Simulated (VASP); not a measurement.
Method: PBEsol GGA, VASP's PBE PAW potentials (set 64) (plane waves; VASP 6.6.1).

VASP input:

**POSCAR**
```
CaSn3
4.6468370
  1.0000000000   0.0000000000   0.0000000000
  0.0000000000   1.0000000000   0.0000000000
  0.0000000000   0.0000000000   1.0000000000
Ca Sn
1 3
Cartesian
  0.0000000000   0.0000000000   0.0000000000
  0.0000000000   0.5000000000   0.5000000000
  0.5000000000   0.0000000000   0.5000000000
  0.5000000000   0.5000000000   0.0000000000
```

File KPOINTS:
```
Automatic mesh
0
Gamma
5 5 5
0 0 0
```

### INCAR
```
! general
SYSTEM  = CaSn3
PREC    = Accurate
ENCUT   = 300
LREAL   = .False.
LASPH   = .True.

! electronic loop
EDIFF   = 1E-6
NELM    = 100
ALGO    = Normal
LMAXMIX = 4

! smearing
ISMEAR  = -1
SIGMA   = 0.05

! functional
GGA     = PS

! ions
ISIF    = 2

! output
LWAVE   = .False.
LCHARG  = .False.
```

POTCAR, in this order: Ca_sv Sn_d (PBE.64 set). Program: vasp_std.

Output of the run:

File OSZICAR:
```
       N       E                     dE             d eps       ncg     rms          rms(c)
DAV:   1     0.438951906956E+03    0.43895E+03   -0.19922E+04   620   0.184E+03
DAV:   2     0.316772820735E+02   -0.40727E+03   -0.40272E+03   627   0.480E+02
DAV:   3    -0.149044016280E+02   -0.46582E+02   -0.46175E+02   732   0.169E+02
DAV:   4    -0.167074102091E+02   -0.18030E+01   -0.17979E+01   969   0.335E+01
DAV:   5    -0.167777494288E+02   -0.70339E-01   -0.70326E-01   951   0.495E+00    0.446E+00
DAV:   6    -0.165792414258E+02    0.19851E+00   -0.50718E-01   820   0.608E+00    0.265E+00
DAV:   7    -0.165512949303E+02    0.27946E-01   -0.13575E-01   866   0.328E+00    0.825E-01
DAV:   8    -0.165463927602E+02    0.49022E-02   -0.20564E-02   824   0.161E+00    0.686E-02
DAV:   9    -0.165463922449E+02    0.51526E-06   -0.14243E-03   970   0.247E-01    0.472E-02
DAV:  10    -0.165464073950E+02   -0.15150E-04   -0.15347E-04   883   0.104E-01    0.234E-02
DAV:  11    -0.165464008213E+02    0.65737E-05   -0.22864E-05   890   0.488E-02    0.713E-03
DAV:  12    -0.165463998126E+02    0.10087E-05   -0.56207E-06   669   0.173E-02    0.114E-03
DAV:  13    -0.165463998554E+02   -0.42761E-07   -0.53973E-07   479   0.592E-03
   1 F= -.16546400E+02 E0= -.16533873E+02  d E =-.250538E-01
```

File OUTCAR:
```
------------------------ aborting loop because EDIFF is reached ----------------------------------------
  FORCE on cell =-STRESS in cart. coord.  units (eV):
  Direction    XX          YY          ZZ          XY          YZ          ZX
  --------------------------------------------------------------------------------------
  Total        0.5864176      0.5864176      0.5864176     -0.0000000      0.0000000     -0.0000000
  in kB        9.3636525      9.3636525      9.3636525     -0.0000000      0.0000000     -0.0000000
  external PRESSURE =       9.3636525 kB  Pullay stress =       0.0000000 kB
  volume of cell :      100.34
      direct lattice vectors                 reciprocal lattice vectors
     4.646837000  0.000000000  0.000000000     0.215200146  0.000000000  0.000000000
     0.000000000  4.646837000  0.000000000     0.000000000  0.215200146  0.000000000
     0.000000000  0.000000000  4.646837000     0.000000000  0.000000000  0.215200146
  FREE ENERGIE OF THE ION-ELECTRON SYSTEM (eV)
  ---------------------------------------------------
  free  energy   TOTEN  =       -16.5463998554 eV

  energy  without entropy=      -16.5213460535  energy(sigma->0) =      -16.53387295
```
(Selected blocks of OUTCAR.)

File OUTCAR:
```
 val. band max:        7.7109894444   @ k =   0.4000   0.2000   0.2000

 cond. band min:       7.7586600251   @ k =   0.4000   0.0000   0.0000


 Fermi energy:         7.7505673959

 k-point     1 :       0.0000    0.0000    0.0000
  band No.  band energies     occupation
      1     -33.0349      2.00000
      2     -14.1904      2.00000
      3     -14.1904      2.00000
      4     -14.1904      2.00000
      5     -13.6908      2.00000
      6     -13.6908      2.00000
      7     -13.6908      2.00000
      8     -13.6801      2.00000
      9     -13.5683      2.00000
     10     -13.5683      2.00000
     11     -13.5135      2.00000
     12     -13.5135      2.00000
     13     -13.5135      2.00000
     14     -13.4930      2.00000
     15     -13.4930      2.00000
     16     -13.3957      2.00000
     17     -13.3922      2.00000
     18     -13.3922      2.00000
     19     -13.3922      2.00000
     20      -3.0801      2.00000
     21       2.8246      2.00000
     22       2.8246      2.00000
     23       4.7503      2.00000
     24       4.7503      2.00000
     25       4.7503      2.00000
     26       9.4394      0.00000
     27       9.9913      0.00000
     28       9.9913      0.00000
     29       9.9913      0.00000
     30      10.4163      0.00000
     31      10.4163      0.00000

 k-point     2 :       0.2000    0.0000    0.0000
  band No.  band energies     occupation
      1     -33.0346      2.00000
      2     -14.2101      2.00000
      3     -14.2040      2.00000
      4     -14.2040      2.00000
      5     -13.6871      2.00000
      6     -13.6613      2.00000
      7     -13.6613      2.00000
      8     -13.6563      2.00000
      9     -13.5633      2.00000
     10     -13.5530      2.00000
     11     -13.5169      2.00000
     12     -13.5046      2.00000
     13     -13.5011      2.00000
     14     -13.5011      2.00000
     15     -13.4925      2.00000
     16     -13.4206      2.00000
     17     -13.4206      2.00000
...
```

At this cut-off the stress carries a Pulay error, which pulls relaxed volumes low. Unless said otherwise, spin-orbit coupling is left out, though it shifts the bands of the heavy elements here.

The structure comes from a computed database's CaSn3 entry (Pm-3m); how it stands against other phases isn't given here. The cell was not relaxed at this level, and its volume differs by -5.9 % from the start's.
